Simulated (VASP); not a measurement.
Wanted: the native input for a VASP 6.6.1 run.

```
Task                   : relaxation of the atoms
Functional             : PBE
Potentials or basis    : VASP PAW PBE potentials, release 64 (Cl, Ga_d)
Cutoff                 : 520 eV
k mesh                 : 1 × 1 × 1
Occupations            : gaussian, width 0.01 eV
Spin                   : no spin polarisation
Further INCAR settings : ALGO = Normal; EDIFF = 1e-06; IBRION = 2; EDIFFG = -0.01; NSW = 40
```

The structure of Cl3Ga lies in POSCAR:

```
GaCl3
1.0
   11.0000000000      0.0000000000      0.0000000000
    0.0000000000     13.0000000000      0.0000000000
    0.0000000000      0.0000000000     13.0000000000
Cl Ga
3 1
Direct
    0.5762760000      0.5470390000      0.6217860000
    0.4886630000      0.3636590000      0.4192990000
    0.4293380000      0.6383150000      0.3862540000
    0.4960130000      0.5159980000      0.4750290000
```

The cell isn't the ideal one: atoms moved at random, drawn with an rms of 0.02 Å.

These files were run (other wordings do the same):

INCAR

```
SYSTEM = GaCl3
ALGO     = Normal         ! electronic algorithm
EDIFF    = 1E-6           ! SCF threshold, eV
EDIFFG   = -0.01          ! ionic threshold
ENCUT    = 520            ! plane-wave cutoff, eV
GGA      = PE             ! functional
IBRION   = 2              ! ionic algorithm
ISIF     = 2              ! what is computed and relaxed
ISMEAR   = 0              ! smearing method
LASPH    = .TRUE.         ! aspherical terms in the spheres
LCHARG   = .FALSE.        ! write CHGCAR
LREAL    = .FALSE.        ! projectors in reciprocal space
LWAVE    = .FALSE.        ! write WAVECAR
NELM     = 60             ! most SCF steps
NSW      = 40             ! ionic steps
PREC     = Accurate       ! precision mode
SIGMA    = 0.01           ! smearing width, eV
```

KPOINTS

```
k-points
0
G
  1 1 1
  0 0 0
```

Potentials or basis: VASP PAW PBE potentials, release 64 (Cl, Ga_d).

Command:

```console
$ cat potpaw_PBE.64/Cl/POTCAR potpaw_PBE.64/Ga_d/POTCAR > POTCAR
$ mpirun -np 1 vasp_gam > vasp.out
```

Results of the run:

* Energy gained by relaxing: 2.0 meV/atom
* Ionic steps: 9
* Largest force after relaxing: 0.007 eV/Å
* Gap between the frontier levels: 4.84 eV

Wall time 7 min on 1 thread of Intel(R) Xeon(R) 6975P-C (Granite Rapids), on a shared host, peak memory 1.3 GiB.
